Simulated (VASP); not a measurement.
# CoS (P-6m2) in VASP: further runs, part 2 of 3

VASP 6.6.1. The steps go on from the part before.

**3. Relaxation of cell and atoms, LDA, collinear spin, ferromagnetic start, target pressure 5 GPa, at which the enthalpy is minimised**

Contents of INCAR:

```
SYSTEM = CoS
ALGO = Fast
EDIFF = 1E-7
EDIFFG = -0.005
ENCUT = 600
IBRION = 2
ISIF = 3
ISMEAR = -1
ISPIN = 2
LASPH = .TRUE.
LCHARG = .FALSE.
LMAXMIX = 4
LORBIT = 11
LREAL = .FALSE.
LWAVE = .FALSE.
MAGMOM = 2 0
NELM = 120
NSW = 60
PREC = Accurate
PSTRESS = 50
SIGMA = 0.05
```

Contents of KPOINTS:

```
k-points
0
G
  7 7 6
  0 0 0
```

Contents of POSCAR:

```
CoS
1.0
    3.4555228400      0.0000000000      0.0000000000
   -1.7277614200      2.9925705600      0.0000000000
    0.0000000000      0.0000000000      3.3724190900
Co S
1 1
Direct
    0.0000000000      0.0000000000      0.0000000000
    0.6666666667      0.3333333333      0.5000000000
```

Potentials or basis: VASP PAW LDA potentials, release 64 (Co, S).

Launch:

```bash
> cat potpaw_LDA.64/Co/POTCAR potpaw_LDA.64/S/POTCAR > POTCAR
> mpirun -np 1 vasp_std > vasp.out
```

OUTCAR:

```text
SYSTEM = CoS
   EDIFF = 1E-7
   EDIFFG = -0.005
   ENCUT = 600
   IBRION = 2
   ISIF = 3
   ISMEAR = -1
   ISPIN = 2
   LASPH = .TRUE.
   LORBIT = 11
   LREAL = .FALSE.
   NELM = 120
   NSW = 60
   PREC = Accurate
   PSTRESS = 50

 ion  position               nearest neighbor table
   1  0.000  0.000  0.000-   2 2.61   2 2.61   2 2.61   2 2.61   2 2.61   2 2.61
   2  0.667  0.333  0.500-   1 2.61   1 2.61   1 2.61   1 2.61   1 2.61   1 2.61

  LATTYP: Found a hexagonal cell.
 ALAT       =     3.4555228400
 C/A-ratio  =     0.9759504556

  Lattice vectors:

 A1 = (   3.4555228400,   0.0000000000,   0.0000000000)
 A2 = (  -1.7277614200,   2.9925705600,   0.0000000000)
 A3 = (   0.0000000000,   0.0000000000,   3.3724190900)

Analysis of symmetry for initial positions (statically):
=====================================================================
 Subroutine PRICEL returns:
 Original cell was already a primitive cell.

 Routine SETGRP: Setting up the symmetry group for a
 hexagonal supercell.

 Subroutine GETGRP returns: Found 12 space group operations
 (whereof 12 operations were pure point group operations)
 out of a pool of 24 trial point group operations.

The static configuration has the point symmetry D_3h.

Analysis of symmetry for dynamics (positions and initial velocities):
=====================================================================
 Subroutine PRICEL returns:
 Original cell was already a primitive cell.

 Routine SETGRP: Setting up the symmetry group for a
 hexagonal supercell.

 Subroutine GETGRP returns: Found 12 space group operations
 (whereof 12 operations were pure point group operations)
 out of a pool of 24 trial point group operations.

The dynamic configuration has the point symmetry D_3h.

Analysis of structural, dynamic, and magnetic symmetry:
=====================================================================
 Subroutine PRICEL returns:
 Original cell was already a primitive cell.

 Routine SETGRP: Setting up the symmetry group for a
 hexagonal supercell.

 Subroutine GETGRP returns: Found 12 space group operations
 (whereof 12 operations were pure point group operations)
 out of a pool of 24 trial point group operations.

The overall configuration has the point symmetry D_3h.
[... 142 lines left out ...]

 Free energy of the ion-electron system (eV)
  ---------------------------------------------------
  ext. energy  EPLUGINS =         0.00000000
  ---------------------------------------------------
  free energy    TOTEN  =       -11.76563849 eV

  energy without entropy =      -11.71986539  energy(sigma->0) =      -11.74275194

 E-fermi :   5.5061     XC(G=0): -10.8948

 val. band max:        5.5059531290   @ k =   0.4286   0.1429   0.1667
 cond. band min:       5.5067624511   @ k =   0.1429   0.1429   0.5000
 fundamental gap:      0.0008093221
 Fermi energy:         5.5061261021

 spin component 1

 k-point     1 :       0.0000    0.0000    0.0000
  band No.  band energies     occupation
      1      -8.4829      1.00000
      2       2.6140      1.00000
      3       2.6140      1.00000
      4       2.8492      1.00000
      5       3.5180      1.00000
      6       3.5180      1.00000
      7       3.6288      1.00000
      8       5.6788      0.03064
      9       5.6788      0.03064
     10       7.2309      0.00000
     11      12.5790      0.00000
     12      13.4234      0.00000
[... 818 lines left out ...]
  energy  without entropy=      -13.1488796789  energy(sigma->0) =      -13.15777682

  enthalpy is  TOTEN    =       -12.3964214920 eV   P V=        0.7702524674

[... ionic steps 4 to 11 ...]

--------------------------------------- Ionic step       12  -------------------------------------------

 number of electron      15.0000000 magnetization       0.2763601

------------------------ aborting loop because EDIFF is reached ----------------------------------------
[... 71 lines left out ...]
--------------------------------------- Ionic step       14  -------------------------------------------

 number of electron      15.0000000 magnetization       0.2777016

 Free energy of the ion-electron system (eV)
  ---------------------------------------------------
  ext. energy  EPLUGINS =         0.00000000
  ---------------------------------------------------
  free energy    TOTEN  =       -13.18442220 eV

  energy without entropy =      -13.16562483  energy(sigma->0) =      -13.17502351

 E-fermi :  11.2267     XC(G=0): -12.9538

 val. band max:       11.2178233960   @ k =   0.2857   0.2857   0.3333
 cond. band min:      11.2282976326   @ k =   0.4286  -0.0000   0.5000
 fundamental gap:      0.0104742366
 Fermi energy:        11.2267333920

 spin component 1

 k-point     1 :       0.0000    0.0000    0.0000
  band No.  band energies     occupation
      1      -6.1629      1.00000
      2       7.0413      1.00000
      3       7.0413      1.00000
      4       7.6339      1.00000
      5       9.4541      1.00000
      6       9.6139      1.00000
      7       9.6139      1.00000
      8      12.5508      0.00000
      9      12.5508      0.00000
     10      16.3052      0.00000
     11      18.6161      0.00000
     12      19.0637      0.00000
[... 742 lines left out ...]
  energy  without entropy=      -13.1656248264  energy(sigma->0) =      -13.17502351

  enthalpy is  TOTEN    =       -12.4645932683 eV   P V=        0.7198289342

 reached required accuracy - stopping structural energy minimisation

 total charge

# of ion       s       p       d       tot
------------------------------------------
    1        0.394   0.537   7.585   8.516
    2        1.355   2.312   0.000   3.667
--------------------------------------------------
tot          1.749   2.849   7.585  12.183

 magnetization (x)

# of ion       s       p       d       tot
------------------------------------------
    1        0.003   0.004   0.239   0.246
    2        0.014   0.007   0.000   0.021
--------------------------------------------------
tot          0.018   0.011   0.239   0.268
```

OSZICAR:

```text
N       E                     dE             d eps       ncg     rms          rms(c)
DAV:   1     0.797219186542E+02    0.79722E+02   -0.69863E+03  1536   0.135E+03
DAV:   2    -0.621100273556E+01   -0.85933E+02   -0.79319E+02  1592   0.252E+02
[... 222 lines left out ...]
RMM:   4    -0.131844217932E+02    0.83829E-05   -0.33980E-05  1536   0.618E-02    0.571E-03
RMM:   5    -0.131844223818E+02   -0.58860E-06   -0.74783E-06  1608   0.337E-02    0.774E-03
RMM:   6    -0.131844224117E+02   -0.29911E-07   -0.19264E-06  1584   0.116E-02    0.601E-03
RMM:   7    -0.131844223089E+02    0.10284E-06   -0.23069E-07  1125   0.661E-03    0.470E-03
RMM:   8    -0.131844222058E+02    0.10301E-06   -0.25727E-07  1171   0.600E-03    0.157E-03
RMM:   9    -0.131844222025E+02    0.33478E-08   -0.11146E-07   947   0.529E-03
  14 F= -.12464593E+02 E0= -.12455195E+02  d E =-.119311E-05  mag=     0.2776
```

It took 3.8 min on 1 thread of AMD EPYC 9R45 (Zen 5), shared host; peak memory 0.15 GiB.

Results:

```
Free energy                                            : -13.1844 eV
Relaxed volume                                         : 11.53 Å³/atom
Relaxed cell                                           : a = 3.067 Å, b = 3.067 Å, c = 2.831 Å, α = 90.00°, β = 90.00°, γ = 120.00°
Space group after relaxing (to 0.05 Å)                 : P-6m2 (No. 187)
Energy change on relaxing (the enthalpy is what falls) : -709.4 meV/atom
Ionic steps                                            : 14
Pressure after relaxing                                : 5.0 GPa
Band gap on the k mesh                                 : none (metal or under the smearing width)
Net moment                                             : 0.28 μB per cell
Site moments                                           : Co +0.25; S +0.02 μB
Valence electrons inside the program's atomic spheres  : Co 8.52; S 3.67
```

The path:
```csv
step,energy change (eV),largest force (eV/Å),pressure (GPa),volume (Å³)
1,0.0000,0.0000,-24.89,34.87
2,-0.4770,0.0000,42.94,20.87
3,-1.4010,0.0000,-7.14,24.68
4,-1.4268,0.0000,0.48,23.59
5,-1.4186,0.0000,4.84,23.07
6,-1.4112,0.0000,6.75,22.86
7,-1.4237,0.0000,3.29,23.26
8,-1.4183,0.0000,4.97,23.05
9,-1.4182,0.0000,5.00,23.05
10,-1.4184,0.0000,5.06,23.05
11,-1.4185,0.0000,5.07,23.06
12,-1.4186,0.0000,5.11,23.06
13,-1.4195,0.0000,4.82,23.09
14,-1.4188,0.0000,4.99,23.07
```

Final structure:
```xyz
2
Lattice="3.0675 0.0000 0.0000 -1.5337 2.6565 0.0000 0.0000 0.0000 2.8306" Properties=species:S:1:pos:R:3 pbc="T T T"
Co    3.0675    0.0000    0.0000
S     1.5337    0.8855    1.4153
```

Caveat: the cell is relaxed towards a set pressure, so the enthalpy falls and the energy may rise; the volume moved by over 15 % at a fixed basis, so the end points are rough. With open d or f shells a metallic result of LDA can be an artefact of self-interaction; +U or a hybrid may open a gap.

**4. Relaxation of cell and atoms, LDA, collinear spin, ferromagnetic start, target pressure 10 GPa, at which the enthalpy is minimised**

Edit INCAR of step 3 so:

```diff
@@ -19,3 +19,3 @@
 PREC = Accurate
-PSTRESS = 50
+PSTRESS = 100
 SIGMA = 0.05
```

KPOINTS is that of step 3.

POSCAR is that of step 3.

Launch:

```bash
> cat potpaw_LDA.64/Co/POTCAR potpaw_LDA.64/S/POTCAR > POTCAR
> mpirun -np 1 vasp_std > vasp.out
```

Wall time 5.2 min (1 thread of AMD EPYC 9R45 (Zen 5), shared host); peak memory 0.16 GiB.

It converged, with:

| Property | Result |
| --- | --- |
| Free energy | -13.1594 eV |
| Relaxed volume | 11.26 Å³/atom |
| Relaxed cell | a = 3.037 Å, b = 3.037 Å, c = 2.820 Å, α = 90.00°, β = 90.00°, γ = 120.00° |
| Space group after relaxing (to 0.05 Å) | P-6m2 (No. 187) |
| Energy change on relaxing (the enthalpy is what falls) | -696.9 meV/atom |
| Ionic steps | 17 |
| Pressure after relaxing | 9.9 GPa |
| Band gap on the k mesh | none (metal or under the smearing width) |
| Net moment | 0.00 μB per cell |
| Valence electrons inside the program's atomic spheres | Co 8.58; S 3.68 |

Step by step:
```
step  energy change (eV)  largest force (eV/Å)  pressure (GPa)  volume (Å³)
   1              0.0000                0.0000          -24.89        34.87
   2              2.8720                0.0000          123.33        18.98
   3             -0.9348                0.0000          -23.62        28.88
   4             -1.3417                0.0000          -12.15        25.50
   5             -1.3613                0.0000           14.31        22.09
   6             -1.3958                0.0000            9.98        22.56
   7             -1.3821                0.0000           11.45        22.35
   8             -1.4015                0.0000            8.37        22.66
   9             -1.3921                0.0000            9.76        22.50
  10             -1.3907                0.0000           10.02        22.48
  11             -1.3909                0.0000           10.13        22.48
  12             -1.3915                0.0000           10.11        22.49
  13             -1.3918                0.0000           10.09        22.49
  14             -1.3920                0.0000           10.01        22.50
  15             -1.3923                0.0000           10.10        22.50
  16             -1.3925                0.0000           10.08        22.50
  17             -1.3938                0.0000            9.95        22.53
```

Final structure:
```yaml
crystal:
  lattice:
    - [3.03690, 0.00000, 0.00000]
    - [-1.51845, 2.63003, 0.00000]
    - [0.00000, 0.00000, 2.82032]
  atoms:
    - { symbol: Co, position: [0.00000, 0.00000, 0.00000] }
    - { symbol: S, position: [0.66667, 0.33333, 0.50000] }
```

Levels at points of the mesh, in eV from the Fermi level:
Spin up:
| k point | band 5 | band 6 | band 7 | band 8 | band 9 | band 10 |
| --- | --- | --- | --- | --- | --- | --- |
| (0.00, 0.00, 0.00) | -1.89 | -1.55 | -1.55 | 1.44 | 1.44 | 5.31 |
| (0.00, 0.00, 0.50) | -2.31 | -2.31 | -0.57 | 1.16 | 1.16 | 8.10 |
Spin down:
```
           k point  band 3  band 4  band 5  band 6  band 7  band 8  band 9  band 10  band 11  band 12
(0.00, 0.00, 0.00)   -4.22   -3.70   -1.89   -1.56   -1.56    1.44    1.44     5.31     7.38     7.91
(0.00, 0.00, 0.50)   -3.71   -3.71   -2.31   -2.31   -0.57    1.16    1.16     8.10     9.78    11.88
```

Caveat: the starting moments collapsed, and a magnetic state may lie lower; the cell is relaxed towards a set pressure, so the enthalpy falls and the energy may rise; the volume moved by over 15 % at a fixed basis, so the end points are rough.

[end of part 2 of 3]
